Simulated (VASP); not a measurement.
Calculation: PBEsol GGA with spin-orbit coupling, VASP's PBE PAW potentials (set 64) (plane waves; VASP).

VASP input:

**KPOINTS_OPT**
```
k-points along high-symmetry lines
5
Line-mode
Reciprocal
  0.000000   0.000000   0.000000 ! GAMMA
  0.500000   0.000000   0.000000 ! M

  0.500000   0.000000   0.000000 ! M
  0.333333   0.333333   0.000000 ! K

  0.333333   0.333333   0.000000 ! K
  0.000000   0.000000   0.000000 ! GAMMA

  0.000000   0.000000   0.000000 ! GAMMA
  0.000000   0.000000   0.500000 ! A

  0.000000   0.000000   0.500000 ! A
  0.500000   0.000000   0.500000 ! L

  0.500000   0.000000   0.500000 ! L
  0.333333   0.333333   0.500000 ! H

  0.333333   0.333333   0.500000 ! H
  0.000000   0.000000   0.500000 ! A

  0.500000   0.000000   0.500000 ! L
  0.500000   0.000000   0.000000 ! M

  0.333333   0.333333   0.500000 ! H
  0.333333   0.333333   0.000000 ! K
```

### POSCAR
```
Ba(MgP)2
1
    4.3524286781     0.0000000000     0.0000000000
   -2.1762143391     3.7693141941     0.0000000000
    0.0000000000     0.0000000000     7.5225733596
Ba Mg P
1 2 2
Direct
  0.0000000000   0.0000000000   0.0000000000
  0.6666670000   0.3333330000   0.3766144679
  0.3333330000   0.6666670000   0.6233855321
  0.6666670000   0.3333330000   0.7253891351
  0.3333330000   0.6666670000   0.2746108649
```

### KPOINTS
```
K-points
0
gamma
5 5 3
0 0 0
```

INCAR:
```
ALGO = Normal
EDIFF = 1E-6
ENCUT = 400
GGA = PS
GGA_COMPAT = F
ISMEAR = 0
LASPH = T
LCHARG = F
LMAXMIX = 4
LREAL = F
LSORBIT = T
LWAVE = F
MAGMOM = 0 0 0 0 0 0 0 0 0 0 0 0 0 0 0
NELM = 100
PREC = Accurate
SIGMA = 0.05
SYSTEM = Ba(MgP)2
```

POTCAR, in this order: Ba_sv Mg P (PBE.64 set). Program: vasp_ncl.

**Question.** What does the run give for the energy per atom (σ→0), band gap (over mesh and band path)?

**Answer.** 
```
Property                                     Value
----------------------------------  --------------
energy per atom (σ→0)               -4399 meV/atom
band gap (over mesh and band path)         1.01 eV
```

### OSZICAR
```
...
DAV:  11    -0.219964908529E+02   -0.14043E-03   -0.41166E-04   928   0.108E-01    0.189E-02
DAV:  12    -0.219964690688E+02    0.21784E-04   -0.11244E-04   944   0.464E-02    0.124E-02
DAV:  13    -0.219964700448E+02   -0.97603E-06   -0.52238E-06   840   0.123E-02
   1 F= -.21996470E+02 E0= -.21996470E+02  d E =-.211488E-13  mag=     0.0000    -0.0000     0.0000
       N       E                     dE             ncg
       N       E                     dE             ncg
       N       E                     dE             ncg
       N       E                     dE             ncg
```

The structure comes from a computed database's BaMg2P2 entry (P-3m1); how it stands against other phases isn't given here. It was relaxed first.
